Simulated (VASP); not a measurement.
## VASP 6.6.1 run: GaSb

INCAR

```
LCHARG = .FALSE.
LASPH = .TRUE.
LWAVE = .FALSE.
EDIFF = 1E-7
GGA = CA
ISMEAR = -1
PREC = Accurate
LREAL = .FALSE.
SIGMA = 0.02
NBANDS = 16
NELM = 77
IBRION = 1
EDIFFG = -5E-3
ENCUT = 600
ISIF = 3
POTIM = 2
NSW = 30
```

KPOINTS

```
KPOINTS created by Atomic Simulation Environment
0
Gamma
8 8 8
0 0 0
```

POSCAR

```
Ga Sb
 1.0000000000000000
    -0.0000000000000000    2.9025052248746062    2.9025052248746062
     2.9025052248746062    0.0000000000000000    2.9025052248746062
     2.9025052248746062    2.9025052248746062   -0.0000000000000000
 Ga  Sb
   1   1
Cartesian
 -0.0000000000000000 -0.0000000000000000 -0.0000000000000000
  2.9025052248746062  2.9025052248746062  2.9025052248746062
```

The recommended LDA PAW datasets give the neutral cell 18 valence electrons.

Command

```
mpirun -np 1 vasp_std
```

Task: Predict the outcome of this run.

Result: It converged. Results: relaxed cell vector lengths 3.999, 3.999, 3.999 Å; relaxed cell volume 45.23 Å³.

OSZICAR

```
N       E                     dE             d eps       ncg     rms          rms(c)
DAV:   1     0.851727055684E+02    0.85173E+02   -0.93323E+03   944   0.161E+03
DAV:   2    -0.186196624199E+01   -0.87035E+02   -0.84043E+02  1064   0.326E+02
DAV:   3    -0.826390253497E+01   -0.64019E+01   -0.63809E+01  1168   0.669E+01
DAV:   4    -0.836946520363E+01   -0.10556E+00   -0.10554E+00  1064   0.920E+00
DAV:   5    -0.837193162976E+01   -0.24664E-02   -0.24664E-02  1136   0.132E+00    0.243E+00
DAV:   6    -0.834756591959E+01    0.24366E-01   -0.45657E-02  1208   0.356E+00    0.135E+00
DAV:   7    -0.834215132458E+01    0.54146E-02   -0.84413E-03  1400   0.109E+00    0.270E-01
DAV:   8    -0.834168433242E+01    0.46699E-03   -0.12145E-03  1208   0.498E-01    0.401E-02
DAV:   9    -0.834168750466E+01   -0.31722E-05   -0.55774E-05  1168   0.838E-02    0.816E-03
DAV:  10    -0.834168705126E+01    0.45340E-06   -0.58714E-06  1240   0.349E-02    0.129E-03
...
   4 F= -.83960704E+01 E0= -.83956358E+01  d E =-.663734E-02
       N       E                     dE             d eps       ncg     rms          rms(c)
DAV:   1    -0.840926558669E+01   -0.13195E-01   -0.15649E-01  1112   0.611E+00    0.639E-01
DAV:   2    -0.839951878639E+01    0.97468E-02   -0.17488E-02  1144   0.239E+00    0.288E-01
DAV:   3    -0.839714007589E+01    0.23787E-02   -0.21336E-03  1192   0.712E-01    0.696E-02
DAV:   4    -0.839686833045E+01    0.27175E-03   -0.22670E-04  1264   0.180E-01    0.190E-02
DAV:   5    -0.839684884051E+01    0.19490E-04   -0.12550E-05  1080   0.421E-02    0.620E-03
DAV:   6    -0.839684792860E+01    0.91190E-06   -0.15430E-06  1312   0.177E-02    0.108E-03
DAV:   7    -0.839684791003E+01    0.18573E-07   -0.47974E-08   632   0.296E-03
   5 F= -.83968479E+01 E0= -.83964162E+01  d E =-.777533E-03
```

```csv
ionic step,ΔE (meV/atom),volume (Å³),largest force (eV/Å),pressure (GPa),electronic steps
1,0.0,48.90,0.000,-4.46,11
2,777.4,32.05,0.000,53.99,12
3,-23.9,46.50,0.000,-1.86,11
4,-27.2,45.64,0.000,-0.61,7
5,-27.6,45.23,0.000,0.00,7
```

One setting is odd (ionic step far too long), but here it hardly changes the result.

On sound settings the LDA relaxation ends at 45.24 Å³.

Run time: the VASP run behind this (2 atoms in its input) needed 1.7 min on one MPI rank of Intel Xeon Platinum 8488C. The host was shared with other jobs.
